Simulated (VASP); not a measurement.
Data:

```
CELL_PARAMETERS angstrom
      2.73152     0.00000     0.00000
      0.00000     2.73152     0.00000
      0.00000     0.00000     2.73152
ATOMIC_POSITIONS crystal
  Cr 0.00000 0.00000 0.00000
  Cr 0.50000 0.50000 0.50000
```

Method: PBEsol GGA, VASP's PBE PAW potentials (set 64) (plane waves; VASP 6.6.1). Settings: 500 eV cut-off, 13×13×13 Γ-centred mesh, first-order Methfessel-Paxton smearing of 0.10 eV, potentials Cr_pv.

Energy and stress use the plane-wave basis of the starting cell.

The ions, cell shape and volume at an external pressure of 45.0 GPa are relaxed. What does this cell relax into?

```
CELL_PARAMETERS angstrom
      2.69976     0.00000     0.00000
      0.00000     2.69976     0.00000
      0.00000     0.00000     2.69976
ATOMIC_POSITIONS crystal
  Cr 0.00000 0.00000 0.00000
  Cr 0.50000 0.50000 0.50000
```
Space group Im-3m (229), at a tolerance of 0.03 Å.

How do energy and volume change from the first to the last step?

The energy (σ→0) changes by +81.7 meV/atom and the volume by -3.4 %, in 4 ionic steps.

The crystal is bcc Cr, run as non-magnetic. This run relaxes it under an external pressure of 45 GPa. Symmetry was kept, so distortions that lower it aren't found. The run is not spin-polarised, so no magnetic state was tried.
